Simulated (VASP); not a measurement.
Input:

```
Os
1.0
    1.36549    -2.36510     0.00000
    1.36549     2.36510     0.00000
    0.00000     0.00000     4.30623
Os
2
Direct
  0.33333   0.66667   0.25000
  0.66667   0.33333   0.75000
```

Level of theory: PBEsol GGA, VASP's PBE PAW potentials (set 64) (plane waves; VASP 6.6.1). Settings: 480 eV cut-off, 18×18×10 Γ-centred mesh, first-order Methfessel-Paxton smearing of 0.10 eV, potentials Os.

Each row applies one change to this cell, which was relaxed at other settings and keeps the small stress of the first row; at a fixed cut-off the stress holds a Pulay part, so it need not integrate to ΔE exactly. Stress is in GPa, positive when the cell is compressed.

```csv
change,ΔE (meV/atom),σxx,σyy,σzz,"largest shear component, with its sign (GPa)",largest force (eV/Å)
none,0.0,-0.60,-0.60,1.31,0.00,0.000
atom 2 (Os) moved by 0.020 Å along x,1.1,-0.58,-0.59,1.36,-0.18,0.207
atom 2 (Os) moved by -0.020 Å along x,1.1,-0.58,-0.59,1.36,0.18,0.207
atom 2 (Os) moved by 0.040 Å along x,4.2,-0.51,-0.53,1.49,-0.38,0.411
atom 2 (Os) moved by -0.040 Å along x,4.2,-0.51,-0.53,1.49,0.38,0.411
atom 2 (Os) moved by 0.070 Å along x,12.6,-0.41,-0.33,1.87,-0.75,0.709
atom 2 (Os) moved by -0.070 Å along x,12.6,-0.41,-0.33,1.87,0.75,0.709
atom 2 (Os) moved by 0.100 Å along x,25.4,-0.29,-0.04,2.51,-1.37,0.985
atom 2 (Os) moved by -0.100 Å along x,25.4,-0.29,-0.04,2.51,1.37,0.985
atom 2 (Os) moved by 0.140 Å along x,48.4,-0.05,0.37,3.79,-2.44,1.327
atom 2 (Os) moved by -0.140 Å along x,48.4,-0.05,0.37,3.79,2.44,1.327
atom 2 (Os) moved by 0.180 Å along x,78.5,0.14,0.83,5.66,-3.29,1.699
atom 2 (Os) moved by -0.180 Å along x,78.5,0.14,0.83,5.66,3.29,1.699
```

Failed runs are left out, and for metals the shear rows, which the mesh's noise covers.

The compound is Os in the hcp structure.
